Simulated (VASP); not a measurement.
# H3CNO in VASP: further runs

H3CNO is run at these levels: PBE+D3(BJ); tasks: molecular dynamics.

Program: VASP 6.6.1. These are calculated values, not measurements. Logs are shortened: lines on timing, memory, paths and dates and some standing lists are left out, and cuts for length are marked.

### 1 The cell of the first run

The cell holds a disordered packing, 24 atoms: a = 7.960 Å, b = 7.960 Å, c = 7.960 Å, α = 90.00°, β = 90.00°, γ = 90.00°.

### 2 Molecular dynamics, PBE+D3(BJ)

INCAR

```
PREC = Accurate
ENCUT = 520
EDIFF = 1E-5
ISMEAR = -1
SIGMA = 0.05
LREAL = Auto
LASPH = T
NELM = 80
ALGO = Normal
ISIF = 2
LWAVE = F
LCHARG = T
GGA = PE
IVDW = 12
IBRION = 0
NSW = 40
POTIM = 0.5
TEBEG = 250.0
TEEND = 250.0
ISYM = 0
NELMIN = 4
RANDOM_SEED = 842122 0 0
MDALGO = 3
LANGEVIN_GAMMA = 20 20 20 20
```

KPOINTS

```
Automatic mesh
0
Gamma
  1 1 1
```

POSCAR

```
H3CNO
1.0
    7.9602190000      0.0000000000      0.0000000000
    0.0000000000      7.9602190000      0.0000000000
    0.0000000000      0.0000000000      7.9602190000
N H O C
4 12 4 4
Direct
    0.8575078800      0.4250511400      0.8076890800
    0.5740856000      0.7242011000      0.8290315000
    0.9304946200      0.1138582000      0.1170144000
    0.5887147100      0.9328391300      0.4685937400
    0.7429571800      0.3702497200      0.7855108400
    0.9144779300      0.4356197600      0.6927262700
    0.9261693600      0.3394901500      0.8756898500
    0.5766713700      0.8100444900      0.9246867400
    0.6820173000      0.6537357000      0.8398687000
    0.5845703200      0.7919051600      0.7195475800
    0.9825225400     -0.0025329600      0.1357182400
    0.9290575900      0.1707893100      0.2321768300
    0.8071541600      0.0932665400      0.0865514300
    0.6330555800      1.0479017900      0.5046614900
    0.6830923400      0.8787569600      0.4001972600
    0.4933329500      0.9565186600      0.3856296100
    0.3770083900      0.2686281800      0.0071709200
    0.2915643100      0.4934127500      0.6018994700
    0.1190096400      0.8707668900      0.6926733900
    0.2277082200      0.6100532700      0.1891310100
    0.3634189400      0.1827537000      0.1200557500
    0.4268919400      0.4486064000      0.6153727200
    0.2043789100      0.9092762400      0.8004057000
    0.1320877300      0.7169225100      0.1735809900
```

Potentials or basis: VASP PAW PBE potentials, release 64 (N, H, O, C).

The run is started by

```console
cat potpaw_PBE.64/N/POTCAR potpaw_PBE.64/H/POTCAR potpaw_PBE.64/O/POTCAR potpaw_PBE.64/C/POTCAR > POTCAR
mpirun -np 1 vasp_gam > vasp.out
```

OUTCAR:

```text
PREC = Accurate
   ENCUT = 520
   EDIFF = 1E-5
   ISMEAR = -1
   LREAL = Auto
   LASPH = T
   NELM = 80
   ISIF = 2
   GGA = PE
   IVDW = 12
   IBRION = 0
   NSW = 40
   POTIM = 0.5
   TEBEG = 250.0
   ISYM = 0
   NELMIN = 4
 IVDW          = 12

 ion  position               nearest neighbor table
   1  0.858  0.425  0.808-   6 1.02   5 1.03   7 1.03
   2  0.574  0.724  0.829-   8 1.02  10 1.03   9 1.03
   3  0.930  0.114  0.117-  12 1.02  13 1.02  11 1.03
   4  0.589  0.933  0.469-  14 1.02  15 1.02  16 1.02
   5  0.743  0.370  0.786-   1 1.03
   6  0.914  0.436  0.693-   1 1.02
   7  0.926  0.339  0.876-   1 1.03
   8  0.577  0.810  0.925-   2 1.02
   9  0.682  0.654  0.840-   2 1.03
  10  0.585  0.792  0.720-   2 1.03
[... 12 lines left out ...]
  23  0.204  0.909  0.800-  19 1.14
  24  0.132  0.717  0.174-  20 1.15

IMPORTANT INFORMATION: All symmetrisations will be switched off!
NOSYMM: (Re-)initialisation of all symmetry stuff for point group C_1.

----------------------------------------------------------------------------------------

                                     Primitive cell

  volume of cell :     504.4000

  direct lattice vectors                    reciprocal lattice vectors
     7.960219000  0.000000000  0.000000000     0.125624684  0.000000000  0.000000000
     0.000000000  7.960219000  0.000000000     0.000000000  0.125624684  0.000000000
     0.000000000  0.000000000  7.960219000     0.000000000  0.000000000  0.125624684

  length of vectors
     7.960219000  7.960219000  7.960219000     0.125624684  0.125624684  0.125624684

  position of ions in fractional coordinates (direct lattice)
     0.857507880  0.425051140  0.807689080
     0.574085600  0.724201100  0.829031500
     0.930494620  0.113858200  0.117014400
     0.588714710  0.932839130  0.468593740
     0.742957180  0.370249720  0.785510840
     0.914477930  0.435619760  0.692726270
[... 16 lines left out ...]
     0.204378910  0.909276240  0.800405700
     0.132087730  0.716922510  0.173580990

  ion indices of the primitive-cell ions
   primitive index   ion index
                 1           1
                 2           2
                 3           3
                 4           4
                 5           5
                 6           6
[... 16 lines left out ...]
                23          23
                24          24

----------------------------------------------------------------------------------------

 KPOINTS: Automatic mesh

Automatic generation of k-mesh.
 Grid dimensions read from file:
 generate k-points for:    1    1    1

 Generating k-lattice:

  Cartesian coordinates                     Fractional coordinates (reciprocal lattice)
     0.125624684  0.000000000  0.000000000     1.000000000  0.000000000  0.000000000
     0.000000000  0.125624684  0.000000000     0.000000000  1.000000000  0.000000000
     0.000000000  0.000000000  0.125624684     0.000000000  0.000000000  1.000000000

  Length of vectors
     0.125624684  0.125624684  0.125624684

  Shift w.r.t. Gamma in fractional coordinates (k-lattice)
     0.000000000  0.000000000  0.000000000

 Subroutine IBZKPT returns following result:
 ===========================================

 Found      1 irreducible k-points:

 Following reciprocal coordinates:
            Coordinates               Weight
  0.000000  0.000000  0.000000      1.000000
   k-points           NKPTS =      1   k-points in BZ     NKDIM =      1   number of bands    NBANDS=     49
   number of dos      NEDOS =    301   number of ions     NIONS =     24
   total plane-waves  NPLWV = 216000
   dimension x,y,z NGX =    60 NGY =   60 NGZ =   60
   dimension x,y,z NGXF=   120 NGYF=  120 NGZF=  120
   ions per type =               4  12   4   4
   NGX,Y,Z   is equivalent  to a cutoff of  12.53, 12.53, 12.53 a.u.
   NGXF,Y,Z  is equivalent  to a cutoff of  25.06, 25.06, 25.06 a.u.
 SYSTEM =  unknown system
   PREC   = accura    normal or accurate (medium, high low for compatibility)
   ISTART =      0    job   : 0-new  1-cont  2-samecut
   ICHARG =      2    charge: 1-file 2-atom 10-const
   ISPIN  =      1    spin polarized calculation?
   LNONCOLLINEAR =      F non collinear calculations
   LSORBIT =      F    spin-orbit coupling
   LASPH  =      T    aspherical Exc in radial PAW
   ENCUT  =  520.0 eV  38.22 Ry    6.18 a.u.  14.80 14.80 14.80*2*pi/ulx,y,z
   NELM   =     80;   NELMIN=  4; NELMDL= -5     # of ELM steps
   EDIFF  = 0.1E-04   stopping-criterion for ELM
   LREAL  =      T    real-space projection
   EDIFFG = 0.1E-03   stopping-criterion for IOM
   NSW    =     40    number of steps for IOM
   IBRION =      0    ionic relax: 0-MD 1-quasi-New 2-CG
   NFREE  =      0    steps in history (QN), initial steepest desc. (CG)
   ISIF   =      2    stress and relaxation
   ISYM   =      0    0-nonsym 1-usesym 2-fastsym
   POTIM  = 0.5000    time-step for ionic-motion
   TEBEG  =  250.0;   TEEND  = 250.0 temperature during run
   PSTRESS=    0.0 pullay stress
   NELECT =      72.0000    total number of electrons
   NUPDOWN=      -1.0000    fix difference up-down
   EMIN   =  10.00;   EMAX   =-10.00  energy-range for DOS
   EFERMI =   0.00;   METHOD = LEGACY
   ISMEAR =    -1;   SIGMA  =   0.05  broadening in eV -4-tet -1-fermi 0-gaus
   EFERMI_NEDOS =   21; number of points for ismear=-14 and -15
   IALGO  =     38    algorithm
   IMIX   =      4    mixing-type and parameters
     AMIX     =   0.40;   BMIX     =  1.00
     AMIX_MAG =   1.60;   BMIX_MAG =  1.00
  volume/ion in A,a.u.               =      21.02       141.83
  Fermi-wavevector in a.u.,A,eV,Ry     =   0.855580  1.616812  9.959699  0.732017
  Thomas-Fermi vector in A             =   1.972351
   LORBIT       =      0    0 simple, 1 ext, 2 COOP (PROOUT), +10 PAW based schemes
   GGA     = PE    functional components
   LHFCALC =     F    Hartree Fock is set to
   AEXX    =    0.0000 exact exchange contribution
   IVDW    =    12    specifies the selected vdW correction
   LEPSILON=     F    determine dielectric tensor
   LRPA    =     F    only Hartree local field effects (RPA)
 molecular dynamics for ions
 non-spin polarized calculation
  energy-cutoff  :      520.00
  volume of cell :      504.40
 maximum number of plane-waves:      6807
 NGX is ok and might be reduce to    60
   NGX = 29   NGY = 29   NGZ = 29

--------------------------------------- Ionic step        1  -------------------------------------------

 number of electron      71.9999989 magnetization

 Free energy of the ion-electron system (eV)
  ---------------------------------------------------
  ext. energy  EPLUGINS =         0.00000000
  ---------------------------------------------------
  free energy    TOTEN  =      -138.01191701 eV

  energy without entropy =     -138.01191701  energy(sigma->0) =     -138.01191701

------------------------ aborting loop because EDIFF is reached ----------------------------------------

 Edisp (eV)   -0.66424

 E8    (eV) :    -0.1479

  FORCE on cell =-STRESS in cart. coord.  units (eV):
  Direction    XX          YY          ZZ          XY          YZ          ZX
  --------------------------------------------------------------------------------------
  -------------------------------------------------------------------------------------
  Total      -1.21760    -1.31993    -0.16776     0.56685    -0.10118     0.23268
  in kB      -3.86760    -4.19262    -0.53287     1.80053    -0.32138     0.73909
  external pressure =       -2.86 kB  Pullay stress =        0.00 kB
[... 189 lines left out ...]
  ENERGY OF THE ELECTRON-ION-THERMOSTAT SYSTEM (eV)
  ---------------------------------------------------
% ion-electron   TOTEN  =      -138.632767  see above
  kinetic energy EKIN   =         0.706999
  kin. lattice  EKIN_LAT=         0.000000  (temperature  227.90 K)
  nose potential ES     =         0.000000
  nose kinetic   EPS    =         0.000000
  ---------------------------------------------------
  total energy   ETOTAL =      -137.925768 eV

[... ionic steps 4 to 37 ...]

--------------------------------------- Ionic step       38  -------------------------------------------

 number of electron      71.9999990 magnetization

------------------------ aborting loop because EDIFF is reached ----------------------------------------

 Edisp (eV)   -0.66670

 E8    (eV) :    -0.1488
[... 125 lines left out ...]
  ENERGY OF THE ELECTRON-ION-THERMOSTAT SYSTEM (eV)
  ---------------------------------------------------
% ion-electron   TOTEN  =      -138.462629  see above
  kinetic energy EKIN   =         0.634852
  kin. lattice  EKIN_LAT=         0.000000  (temperature  204.64 K)
  nose potential ES     =         0.000000
  nose kinetic   EPS    =         0.000000
  ---------------------------------------------------
  total energy   ETOTAL =      -137.827777 eV

--------------------------------------- Ionic step       40  -------------------------------------------

 number of electron      71.9999993 magnetization

 Free energy of the ion-electron system (eV)
  ---------------------------------------------------
  ext. energy  EPLUGINS =         0.00000000
  ---------------------------------------------------
  free energy    TOTEN  =      -137.79181868 eV

  energy without entropy =     -137.79181868  energy(sigma->0) =     -137.79181868

 E-fermi :  -2.1820     XC(G=0):  -5.1493

 val. band max:       -3.3994187059   @ k =   0.0000   0.0000   0.0000
 cond. band min:      -0.1591376054   @ k =   0.0000   0.0000   0.0000
 fundamental gap:      3.2402811005
 Fermi energy:        -2.1820169547

 k-point     1 :       0.0000    0.0000    0.0000
  band No.  band energies     occupation
      1     -27.3259      2.00000
      2     -27.2792      2.00000
      3     -26.7363      2.00000
      4     -26.5995      2.00000
      5     -19.2336      2.00000
      6     -19.1884      2.00000
[... 40 lines left out ...]
     47       2.6402      0.00000
     48       2.8997      0.00000
 [bands above 48 left out]

------------------------ aborting loop because EDIFF is reached ----------------------------------------

 Edisp (eV)   -0.66698

 E8    (eV) :    -0.1489

  FORCE on cell =-STRESS in cart. coord.  units (eV):
  Direction    XX          YY          ZZ          XY          YZ          ZX
  --------------------------------------------------------------------------------------
  -------------------------------------------------------------------------------------
  Total       0.69716    -1.00491    -1.50929    -1.54452     1.68143    -0.09125
  in kB       2.21446    -3.19199    -4.79410    -4.90603     5.34089    -0.28985
  external pressure =       -1.92 kB  Pullay stress =        0.00 kB
[... 45 lines left out ...]
  ENERGY OF THE ELECTRON-ION-THERMOSTAT SYSTEM (eV)
  ---------------------------------------------------
% ion-electron   TOTEN  =      -138.458803  see above
  kinetic energy EKIN   =         0.626873
  kin. lattice  EKIN_LAT=         0.000000  (temperature  202.07 K)
  nose potential ES     =         0.000000
  nose kinetic   EPS    =         0.000000
  ---------------------------------------------------
  total energy   ETOTAL =      -137.831929 eV
```

It took 6.2 min on 1 thread of Intel Xeon 6975P-C (Granite Rapids), shared host; peak memory 0.57 GiB.

What came out:

| Quantity | Value |
| --- | --- |
| Dispersion energy per atom | -0.028 eV |

The path:
```tsv
step	potential energy change (eV)	largest force (eV/Å)	pressure (GPa)	volume (Å³)	temperature (K)
1	0.0000	0.9462	-0.29	504.40	241
2	0.0101	0.8076	-0.24	504.40	234
3	0.0434	0.8975	-0.21	504.40	228
4	0.0911	1.2372	-0.17	504.40	209
5	0.1423	1.5076	-0.16	504.40	193
6	0.1921	1.6871	-0.15	504.40	181
7	0.2283	1.7637	-0.19	504.40	172
8	0.2442	1.8513	-0.24	504.40	171
9	0.2472	2.1601	-0.32	504.40	169
10	0.2461	2.4030	-0.42	504.40	164
11	0.2449	2.5510	-0.54	504.40	163
12	0.2550	2.5953	-0.62	504.40	167
13	0.2778	2.5520	-0.71	504.40	169
14	0.3018	2.4366	-0.79	504.40	166
15	0.3058	2.2340	-0.89	504.40	165
16	0.2884	2.1242	-0.96	504.40	172
17	0.2408	1.7876	-1.02	504.40	187
18	0.1854	1.7648	-1.03	504.40	205
19	0.1384	2.0165	-1.03	504.40	218
20	0.1162	2.2175	-0.99	504.40	228
21	0.1251	2.3979	-0.91	504.40	226
22	0.1590	2.5071	-0.78	504.40	217
23	0.2080	2.5291	-0.64	504.40	201
24	0.2535	2.4732	-0.48	504.40	182
25	0.2873	2.6427	-0.35	504.40	167
26	0.3045	2.8667	-0.27	504.40	159
27	0.3025	2.9418	-0.21	504.40	160
28	0.2828	2.8710	-0.20	504.40	167
29	0.2562	2.5858	-0.24	504.40	176
30	0.2395	2.1673	-0.28	504.40	185
31	0.2384	1.7892	-0.31	504.40	187
32	0.2522	1.7838	-0.31	504.40	187
33	0.2767	2.1476	-0.29	504.40	182
34	0.2954	2.3685	-0.29	504.40	175
35	0.2953	2.2728	-0.28	504.40	181
36	0.2739	2.1564	-0.30	504.40	190
37	0.2490	2.5759	-0.31	504.40	194
38	0.2252	2.8866	-0.29	504.40	203
39	0.2135	3.1382	-0.24	504.40	205
40	0.2174	3.2876	-0.19	504.40	202
```

Caveat: the k points lie up to 0.79 Å⁻¹ apart.

### 3 Molecular dynamics, PBE+D3(BJ)

INCAR

```
SYSTEM = H3CNO
PREC = Accurate ; ENCUT = 520
EDIFF = 1E-5 ; ISMEAR = -1
SIGMA = 0.05 ; LREAL = Auto
LASPH = .TRUE. ; NELM = 80
ALGO = Normal ; ISIF = 2
LWAVE = .FALSE. ; LCHARG = .TRUE.
GGA = PE ; IVDW = 12
NBANDS = 54 ; IBRION = 0
NSW = 40 ; POTIM = 0.5
TEBEG = 250.0 ; TEEND = 250.0
ISYM = 0 ; NELMIN = 4
RANDOM_SEED = 21704 0 0 ; MDALGO = 3
LANGEVIN_GAMMA = 10 10 10 10
```

KPOINTS

```
Automatic mesh
0
G
  1 1 1
  0 0 0
```

POSCAR

```
H3CNO
1.0
    7.9602190000      0.0000000000      0.0000000000
    0.0000000000      7.9602190000      0.0000000000
    0.0000000000      0.0000000000      7.9602190000
N H O C
4 12 4 4
Direct
    0.8590333800      0.4358072400      0.7674396700
    0.5838104400      0.6906151300      0.8600698300
    0.9494638800      0.1083100900      0.1434470700
    0.5706062000      0.8961087300      0.4658735900
    0.7327579400      0.4218319900      0.7527277900
    0.9099037800      0.3887957400      0.6572792600
    0.9001205200      0.3507795900      0.8553118700
    0.5418912500      0.7638047200      0.9671905100
    0.7089792400      0.6735903200      0.8591429100
    0.5631262400      0.7686272900      0.7623388300
    0.9037259500      0.0234798700      0.0531403200
    0.9602349900      0.0435696100      0.2526510600
    0.8553016000      0.2001434900      0.1395327200
    0.5969768700      1.0108342000      0.4242759700
    0.6534248700      0.8177222700      0.4199750400
    0.4547300900      0.8699592100      0.4157950200
    0.4033826000      0.2697184900     -0.0236477500
    0.2992977300      0.4797342400      0.6009568600
    0.1296162200      0.8877315800      0.6748044700
    0.2272846800      0.6074467700      0.1545231400
    0.3641769500      0.2082094200      0.0987022800
    0.4166599600      0.3995605800      0.6219612500
    0.1930000800      0.8188653800      0.7813168600
    0.1262009200      0.7017343400      0.2004660200
```

Potentials or basis: VASP PAW PBE potentials, release 64 (N, H, O, C).

The run is started by

```console
cat potpaw_PBE.64/N/POTCAR potpaw_PBE.64/H/POTCAR potpaw_PBE.64/O/POTCAR potpaw_PBE.64/C/POTCAR > POTCAR
mpirun -np 1 vasp_gam > vasp.out
```

OUTCAR:

```text
SYSTEM = H3CNO
   PREC = Accurate
   ENCUT = 520
   EDIFF = 1E-5
   ISMEAR = -1
   LREAL = Auto
   LASPH = .TRUE.
   NELM = 80
   ISIF = 2
   GGA = PE
   IVDW = 12
   IBRION = 0
   NSW = 40
   POTIM = 0.5
   TEBEG = 250.0
   ISYM = 0
   NELMIN = 4
 IVDW          = 12

 ion  position               nearest neighbor table
   1  0.859  0.436  0.767-   5 1.02   7 1.03   6 1.04
   2  0.584  0.691  0.860-   9 1.01  10 1.01   8 1.09
   3  0.949  0.108  0.143-  12 1.01  13 1.05  11 1.05
   4  0.571  0.896  0.466-  15 0.98  14 0.99  16 1.03
   5  0.733  0.422  0.753-   1 1.02
   6  0.910  0.389  0.657-   1 1.04
   7  0.900  0.351  0.855-   1 1.03
   8  0.542  0.764  0.967-   2 1.09
   9  0.709  0.674  0.859-   2 1.01
  10  0.563  0.769  0.762-   2 1.01
[... 541 lines left out ...]
--------------------------------------- Ionic step       40  -------------------------------------------

 number of electron      72.0000006 magnetization

 Free energy of the ion-electron system (eV)
  ---------------------------------------------------
  ext. energy  EPLUGINS =         0.00000000
  ---------------------------------------------------
  free energy    TOTEN  =      -137.28084071 eV

  energy without entropy =     -137.28084071  energy(sigma->0) =     -137.28084071

 E-fermi :  -2.6174     XC(G=0):  -5.1755

 val. band max:       -3.9069718438   @ k =   0.0000   0.0000   0.0000
 cond. band min:      -0.3331200845   @ k =   0.0000   0.0000   0.0000
 fundamental gap:      3.5738517593
 Fermi energy:        -2.6173577844

 k-point     1 :       0.0000    0.0000    0.0000
  band No.  band energies     occupation
      1     -27.2798      2.00000
      2     -26.6949      2.00000
      3     -26.5306      2.00000
      4     -26.4236      2.00000
      5     -19.6219      2.00000
      6     -19.0708      2.00000
[... 40 lines left out ...]
     47       2.6228      0.00000
     48       2.7996      0.00000
 [bands above 48 left out]

------------------------ aborting loop because EDIFF is reached ----------------------------------------

 Edisp (eV)   -0.65606

 E8    (eV) :    -0.1449
[... 53 lines left out ...]
  ENERGY OF THE ELECTRON-ION-THERMOSTAT SYSTEM (eV)
  ---------------------------------------------------
% ion-electron   TOTEN  =      -137.936897  see above
  kinetic energy EKIN   =         0.723766
  kin. lattice  EKIN_LAT=         0.000000  (temperature  233.30 K)
  nose potential ES     =         0.000000
  nose kinetic   EPS    =         0.000000
  ---------------------------------------------------
  total energy   ETOTAL =      -137.213131 eV
```

Wall time 6.6 min (1 thread of Intel Xeon 6975P-C (Granite Rapids), shared host); peak memory 0.57 GiB.

What came out:

| Property | Result |
| --- | --- |
| Dispersion energy per atom | -0.027 eV |

The path:
```tsv
step	potential energy change (eV)	largest force (eV/Å)	pressure (GPa)	volume (Å³)	temperature (K)
1	0.0000	2.5303	-0.20	504.40	269
2	-0.0891	1.9602	-0.44	504.40	303
3	-0.1403	1.9030	-0.66	504.40	317
4	-0.1410	2.3932	-0.84	504.40	318
5	-0.0962	2.6485	-0.99	504.40	309
6	-0.0217	2.6143	-1.11	504.40	285
7	0.0586	2.9450	-1.19	504.40	255
8	0.1187	3.4052	-1.23	504.40	233
9	0.1383	3.7444	-1.27	504.40	232
10	0.1154	3.9683	-1.27	504.40	246
11	0.0779	4.0857	-1.24	504.40	258
12	0.0499	4.0774	-1.18	504.40	269
13	0.0488	3.9673	-1.07	504.40	270
14	0.0781	3.7354	-0.91	504.40	259
15	0.1293	3.4310	-0.71	504.40	244
16	0.1771	3.3800	-0.49	504.40	230
17	0.2050	3.4681	-0.30	504.40	225
18	0.1985	3.7366	-0.11	504.40	228
19	0.1630	3.8211	0.03	504.40	240
20	0.1044	3.6512	0.18	504.40	261
21	0.0450	3.2155	0.25	504.40	281
22	0.0042	2.5368	0.28	504.40	297
23	-0.0012	2.3785	0.31	504.40	298
24	0.0218	3.0205	0.29	504.40	291
25	0.0652	3.5031	0.26	504.40	282
26	0.1133	3.7710	0.17	504.40	271
27	0.1436	3.8555	0.07	504.40	266
28	0.1351	4.1288	-0.11	504.40	270
29	0.0930	3.9743	-0.32	504.40	280
30	0.0328	3.4604	-0.52	504.40	292
31	-0.0255	2.7449	-0.68	504.40	310
32	-0.0523	2.1145	-0.81	504.40	322
33	-0.0392	1.9095	-0.88	504.40	319
34	0.0167	2.7238	-0.91	504.40	303
35	0.0915	3.4805	-0.88	504.40	281
36	0.1689	3.8680	-0.84	504.40	259
37	0.2294	3.8590	-0.79	504.40	236
38	0.2538	3.5382	-0.74	504.40	221
39	0.2356	2.9408	-0.72	504.40	224
40	0.1904	3.1136	-0.74	504.40	233
```

Caveat: the k points lie up to 0.79 Å⁻¹ apart.
